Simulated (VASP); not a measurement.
# NiIr in VASP: a series of runs

NiIr is run at these levels: PBE; tasks: single point.

All numbers are computed with VASP 6.6.1; they aren't measurements. Logs are shortened: lines on timing, memory, paths and dates and some standing lists are left out, and cuts for length are marked.

### 1 The cell of the first run

The cell holds a slab with vacuum, 2 atoms: a = 2.655 Å, b = 2.655 Å, c = 16.070 Å, α = 90.00°, β = 90.00°, γ = 120.00°.

### 2 Single point, PBE, collinear spin, ferromagnetic start

Input file INCAR:

```
SYSTEM = NiIr
PREC = Accurate ; ENCUT = 520
EDIFF = 1E-6 ; ISMEAR = -1
SIGMA = 0.1 ; LREAL = .FALSE.
LASPH = .TRUE. ; NELM = 150
ALGO = Normal ; ISIF = 2
LWAVE = .FALSE. ; LCHARG = .FALSE.
ISPIN = 2 ; MAGMOM = 0.4 0.9
LORBIT = 11 ; LMAXMIX = 4
GGA = PE ; NBANDS = 20
```

Input file KPOINTS:

```
regular mesh
0
G
  14 14 1
  0 0 0
```

Input file POSCAR:

```
NiIr
1.0
    2.6548866400      0.0000000000      0.0000000000
   -1.3274433200      2.2991985800      0.0000000000
    0.0000000000      0.0000000000     16.0700860000
Ir Ni
1 1
Direct
    0.0000000000      0.0000000000      0.4355920000
    0.6666670000      0.3333330000      0.5644080000
```

Potentials or basis: VASP PAW PBE potentials, release 64 (Ir, Ni).

The run is started by

```
cat potpaw_PBE.64/Ir/POTCAR potpaw_PBE.64/Ni/POTCAR > POTCAR
mpirun -np 1 vasp_std > vasp.out
```

OUTCAR:

```text
SYSTEM = NiIr
   PREC = Accurate
   ENCUT = 520
   EDIFF = 1E-6
   ISMEAR = -1
   LREAL = .FALSE.
   LASPH = .TRUE.
   NELM = 150
   ISIF = 2
   ISPIN = 2
   LORBIT = 11
   GGA = PE

 ion  position               nearest neighbor table
   1  0.000  0.000  0.436-   2 2.58   2 2.58   2 2.58
   2  0.667  0.333  0.564-   1 2.58   1 2.58   1 2.58

  LATTYP: Found a hexagonal cell.
 ALAT       =     2.6548866400
 C/A-ratio  =     6.0530215332

  Lattice vectors:

 A1 = (   2.6548866400,   0.0000000000,   0.0000000000)
 A2 = (  -1.3274433200,   2.2991985800,   0.0000000000)
 A3 = (   0.0000000000,   0.0000000000,  16.0700860000)

Analysis of symmetry for initial positions (statically):
=====================================================================
 Subroutine PRICEL returns:
 Original cell was already a primitive cell.

 Routine SETGRP: Setting up the symmetry group for a
 hexagonal supercell.

 Subroutine GETGRP returns: Found  6 space group operations
 (whereof  6 operations were pure point group operations)
 out of a pool of 24 trial point group operations.

The static configuration has the point symmetry C_3v.

Analysis of symmetry for dynamics (positions and initial velocities):
=====================================================================
 Subroutine PRICEL returns:
 Original cell was already a primitive cell.

 Routine SETGRP: Setting up the symmetry group for a
 hexagonal supercell.

 Subroutine GETGRP returns: Found  6 space group operations
 (whereof  6 operations were pure point group operations)
 out of a pool of 24 trial point group operations.

The dynamic configuration has the point symmetry C_3v.

Analysis of structural, dynamic, and magnetic symmetry:
=====================================================================
 Subroutine PRICEL returns:
 Original cell was already a primitive cell.

 Routine SETGRP: Setting up the symmetry group for a
 hexagonal supercell.

 Subroutine GETGRP returns: Found  6 space group operations
 (whereof  6 operations were pure point group operations)
 out of a pool of 24 trial point group operations.

The overall configuration has the point symmetry C_3v.

 Subroutine INISYM returns: Found  6 space group operations
 (whereof  6 operations are pure point group operations),
 and found     1 'primitive' translations

----------------------------------------------------------------------------------------

                                     Primitive cell

  volume of cell :      98.0936

  direct lattice vectors                    reciprocal lattice vectors
     2.654886640  0.000000000  0.000000000     0.376663917  0.217467079  0.000000000
    -1.327443320  2.299198580  0.000000000     0.000000000  0.434934159  0.000000000
     0.000000000  0.000000000 16.070086000     0.000000000  0.000000000  0.062227421

  length of vectors
     2.654886640  2.654886039 16.070086000     0.434934060  0.434934159  0.062227421

  position of ions in fractional coordinates (direct lattice)
     0.000000000  0.000000000  0.435592000
     0.666667000  0.333333000  0.564408000

  ion indices of the primitive-cell ions
   primitive index   ion index
                 1           1
                 2           2

----------------------------------------------------------------------------------------

 KPOINTS: regular mesh

Automatic generation of k-mesh.
 Grid dimensions read from file:
 generate k-points for:   14   14    1

 Generating k-lattice:

  Cartesian coordinates                     Fractional coordinates (reciprocal lattice)
     0.026904565  0.015533363  0.000000000     0.071428571  0.000000000  0.000000000
     0.000000000  0.031066726  0.000000000     0.000000000  0.071428571  0.000000000
     0.000000000  0.000000000  0.062227421     0.000000000  0.000000000  1.000000000

  Length of vectors
     0.031066719  0.031066726  0.062227421

  Shift w.r.t. Gamma in fractional coordinates (k-lattice)
     0.000000000  0.000000000  0.000000000

 Subroutine IBZKPT returns following result:
 ===========================================

 Found     24 irreducible k-points:

 Following reciprocal coordinates:
            Coordinates               Weight
  0.000000  0.000000  0.000000      1.000000
  0.071429  0.000000  0.000000      6.000000
  0.142857  0.000000  0.000000      6.000000
  0.214286  0.000000  0.000000      6.000000
  0.285714  0.000000  0.000000      6.000000
  0.357143  0.000000  0.000000      6.000000
[... 16 lines left out ...]
  0.285714  0.285714  0.000000      6.000000
  0.357143  0.285714  0.000000      6.000000
   k-points           NKPTS =     24   k-points in BZ     NKDIM =     24   number of bands    NBANDS=     20
   number of dos      NEDOS =    301   number of ions     NIONS =      2
   total plane-waves  NPLWV =  48000
   dimension x,y,z NGX =    20 NGY =   20 NGZ =  120
   dimension x,y,z NGXF=    40 NGYF=   40 NGZF=  240
   ions per type =               1   1
   NGX,Y,Z   is equivalent  to a cutoff of  12.52, 12.52, 12.41 a.u.
   NGXF,Y,Z  is equivalent  to a cutoff of  25.05, 25.05, 24.83 a.u.
 SYSTEM =  NiIr
   PREC   = accura    normal or accurate (medium, high low for compatibility)
   ISTART =      0    job   : 0-new  1-cont  2-samecut
   ICHARG =      2    charge: 1-file 2-atom 10-const
   ISPIN  =      2    spin polarized calculation?
   LNONCOLLINEAR =      F non collinear calculations
   LSORBIT =      F    spin-orbit coupling
   LASPH  =      T    aspherical Exc in radial PAW
   ENCUT  =  520.0 eV  38.22 Ry    6.18 a.u.   4.94  4.94 29.88*2*pi/ulx,y,z
   NELM   =    150;   NELMIN=  2; NELMDL= -5     # of ELM steps
   EDIFF  = 0.1E-05   stopping-criterion for ELM
   LREAL  =      F    real-space projection
[... 7 lines left out ...]
   TEBEG  =    0.0;   TEEND  =   0.0 temperature during run
   PSTRESS=    0.0 pullay stress
   NELECT =      19.0000    total number of electrons
   NUPDOWN=      -1.0000    fix difference up-down
   EMIN   =  10.00;   EMAX   =-10.00  energy-range for DOS
   EFERMI =   0.00;   METHOD = LEGACY
   ISMEAR =    -1;   SIGMA  =   0.10  broadening in eV -4-tet -1-fermi 0-gaus
   EFERMI_NEDOS =   21; number of points for ismear=-14 and -15
   IALGO  =     38    algorithm
   IMIX   =      4    mixing-type and parameters
     AMIX     =   0.40;   BMIX     =  1.00
     AMIX_MAG =   1.60;   BMIX_MAG =  1.00
  volume/ion in A,a.u.               =      49.05       330.98
  Fermi-wavevector in a.u.,A,eV,Ry     =   0.947209  1.789965 12.207213  0.897205
  Thomas-Fermi vector in A             =   2.075280
   LORBIT       =     11    0 simple, 1 ext, 2 COOP (PROOUT), +10 PAW based schemes
   GGA     = PE    functional components
   LHFCALC =     F    Hartree Fock is set to
   AEXX    =    0.0000 exact exchange contribution
   IVDW    =     0    specifies the selected vdW correction
   LEPSILON=     F    determine dielectric tensor
   LRPA    =     F    only Hartree local field effects (RPA)
 spin polarized calculation
  energy-cutoff  :      520.00
  volume of cell :       98.09
 maximum number of plane-waves:      2679
 NGX is ok and might be reduce to    20
   NGX =  9   NGY =  9   NGZ = 59

 number of electron      19.0000006 magnetization       1.1938744

 Free energy of the ion-electron system (eV)
  ---------------------------------------------------
  ext. energy  EPLUGINS =         0.00000000
  ---------------------------------------------------
  free energy    TOTEN  =       -12.77738986 eV

  energy without entropy =      -12.66090261  energy(sigma->0) =      -12.71914624

 E-fermi :  -1.3242     XC(G=0):  -4.7147

 val. band max:       -1.3285075240   @ k =   0.3571   0.1429   0.0000
 cond. band min:      -1.3144789494   @ k =   0.4286   0.0000   0.0000
 fundamental gap:      0.0140285747
 Fermi energy:        -1.3242429758

 spin component 1

 k-point     1 :       0.0000    0.0000    0.0000
  band No.  band energies     occupation
      1      -9.9766      1.00000
      2      -7.1304      1.00000
      3      -4.3116      1.00000
      4      -4.3116      1.00000
      5      -3.8429      1.00000
      6      -3.4356      1.00000
[... 12 lines left out ...]
     19      10.5687      0.00000
     20      14.3256      0.00000

 k-point     2 :       0.0714    0.0000    0.0000
  band No.  band energies     occupation
      1      -9.7595      1.00000
      2      -6.9949      1.00000
      3      -4.4663      1.00000
      4      -4.1449      1.00000
      5      -3.8225      1.00000
      6      -3.5399      1.00000
[... 498 lines left out ...]
 k-point    24 :       0.3571    0.2857    0.0000
  band No.  band energies     occupation
      1      -5.7600      1.00000
      2      -5.6864      1.00000
      3      -4.7436      1.00000
      4      -4.5366      1.00000
      5      -4.1078      1.00000
      6      -3.4526      1.00000
[... 12 lines left out ...]
     19      12.1371      0.00000
     20      12.3621      0.00000
 Fermi energy:        -1.3242429758

 spin component 2

 k-point     1 :       0.0000    0.0000    0.0000
  band No.  band energies     occupation
      1      -9.9212      1.00000
      2      -7.0049      1.00000
      3      -4.1025      1.00000
      4      -4.1025      1.00000
      5      -3.3451      1.00000
      6      -2.6091      1.00000
[... 12 lines left out ...]
     19      10.6416      0.00000
     20      14.3810      0.00000

 k-point     2 :       0.0714    0.0000    0.0000
  band No.  band energies     occupation
      1      -9.7046      1.00000
      2      -6.8662      1.00000
      3      -4.2564      1.00000
      4      -3.9300      1.00000
      5      -3.3230      1.00000
      6      -2.8162      1.00000
[... 498 lines left out ...]
 k-point    24 :       0.3571    0.2857    0.0000
  band No.  band energies     occupation
      1      -5.4945      1.00000
      2      -5.4731      1.00000
      3      -4.2705      1.00000
      4      -4.2105      1.00000
      5      -3.9154      1.00000
      6      -2.7529      1.00000
[... 12 lines left out ...]
     19      12.1771      0.00000
     20      12.4045      0.00000

------------------------ aborting loop because EDIFF is reached ----------------------------------------

  FORCE on cell =-STRESS in cart. coord.  units (eV):
  Direction    XX          YY          ZZ          XY          YZ          ZX
  --------------------------------------------------------------------------------------
  -------------------------------------------------------------------------------------
  Total       -2.0490981     -2.0490969     -0.6067033      0.0000000      0.0000000     -0.0000000
  in kB      -33.4682246    -33.4682044     -9.9093754      0.0000000      0.0000000     -0.0000000
  external PRESSURE =     -25.6152681 kB  Pullay stress =       0.0000000 kB

 VOLUME and BASIS-vectors are now :
 -----------------------------------------------------------------------------
  energy-cutoff  :      520.00
  volume of cell :       98.09
      direct lattice vectors                 reciprocal lattice vectors
     2.654886640  0.000000000  0.000000000     0.376663917  0.217467079  0.000000000
    -1.327443320  2.299198580  0.000000000     0.000000000  0.434934159  0.000000000
     0.000000000  0.000000000 16.070086000     0.000000000  0.000000000  0.062227421

 POSITION                                       TOTAL-FORCE (eV/Angst)
 -----------------------------------------------------------------------------------
      0.00000      0.00000      7.00000         0.000000     -0.000000      0.288926
      1.32744      0.76640      9.07009        -0.000000      0.000000     -0.288926
 -----------------------------------------------------------------------------------
    total drift:                               -0.000031      0.000016      0.000558

  FREE ENERGIE OF THE ION-ELECTRON SYSTEM (eV)
  ---------------------------------------------------
  free  energy   TOTEN  =       -12.7773898589 eV

  energy  without entropy=      -12.6609026148  energy(sigma->0) =      -12.71914624

 total charge

# of ion       s       p       d       tot
------------------------------------------
    1        0.706   0.589   6.936   8.231
    2        0.427   0.351   8.291   9.069
--------------------------------------------------
tot          1.133   0.940  15.228  17.300

 magnetization (x)

# of ion       s       p       d       tot
------------------------------------------
    1        0.009  -0.005   0.388   0.391
    2       -0.005  -0.007   0.804   0.792
--------------------------------------------------
tot          0.004  -0.012   1.191   1.183
```

Run time: 76 s. Hardware: 1 thread of AMD EPYC 9R45 (Zen 5), shared host; peak memory 0.26 GiB.

Results:

```
Free energy                                           : -12.7774 eV
Largest force                                         : 0.289 eV/Å
Net moment                                            : 1.19 μB per cell
Site moments                                          : Ir +0.39; Ni +0.79 μB
Valence electrons inside the program's atomic spheres : Ir 8.23; Ni 9.07
```

Forces in eV/Å, atoms in the order of the input:
```
Ir   0.000  0.000  0.289
Ni   0.000  0.000 -0.289
```

Levels at points of the mesh, in eV from the Fermi level:
Spin up:
| k point | band 6 | band 7 | band 8 | band 9 | band 10 | band 11 | band 12 | band 13 | band 14 | band 15 |
| --- | --- | --- | --- | --- | --- | --- | --- | --- | --- | --- |
| (0.00, 0.00, 0.00) | -2.11 | -2.11 | -1.57 | -1.19 | -1.19 | 0.33 | 0.33 | 0.70 | 4.88 | 5.14 |
| (0.50, 0.00, 0.00) | -1.38 | -0.92 | -0.75 | -0.23 | 1.58 | 2.01 | 3.14 | 5.72 | 7.61 | 9.07 |
Spin down:
```
           k point  band 6  band 7  band 8  band 9  band 10  band 11  band 12  band 13
(0.00, 0.00, 0.00)   -1.28   -1.28   -1.10   -0.51    -0.51     0.78     0.79     0.79
(0.50, 0.00, 0.00)   -0.72   -0.35    0.09    0.38     1.76     2.24     3.28     6.00
```

Caveat: there is no dipole correction, which matters where the two faces differ; spin-orbit coupling is left out, which moves the levels of the heavy elements.

(Continued in part 2 of 2.)
